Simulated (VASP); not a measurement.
MgSe (rock salt): the band gap from VASP (plane waves, PAW) at several levels of theory. Gaps are without spin-orbit coupling. Each level names its cell: its own relaxed one, PBE's, or the starting one. A gap is the smallest over the k-mesh and a band path; hybrids may have named points in place of the path, and GW has the mesh alone.

```csv
level,band gap (eV)
LDA (own cell),1.71
PBE (own cell),1.75
PBEsol (own cell),1.76
RPBE (own cell),1.83
AM05 (own cell),1.80
PBE-D3(BJ) (own cell),1.83
PBE-D4 (own cell),1.81
optB88-vdW (own cell),1.82
rev-vdW-DF2 (own cell),1.78
revTPSS (own cell),2.07
SCAN (own cell),2.42
r2SCAN (own cell),2.45
r2SCAN+rVV10 (own cell),2.44
HSE06 (PBE cell),2.61
HSEsol (PBE cell),2.58
PBE0 (PBE cell),3.28
B3LYP (PBE cell),3.03
Hartree-Fock (PBE cell),8.52
```

The cell of the LDA (own cell) run:

Space group Fm-3m (No. 225); a = b = c = 5.3838 Å, α = β = γ = 90.00°

```tsv
atom	site	symmetry	x	y	z
Mg	4a	m-3m	0.0000	0.0000	0.0000
Se	4b	m-3m	0.5000	0.5000	0.5000
```
(The calculation used a cell of 2 atoms; values per cell refer to that cell.)

Only levels that ran to the end are used. Left out are those held back, those with too coarse a band path, GW runs whose mesh misses a band edge, hybrids' fits of cells that aren't cubic and levels without matching references; a question may draw on a part of the rest.

The compound is MgSe in the rock salt structure.
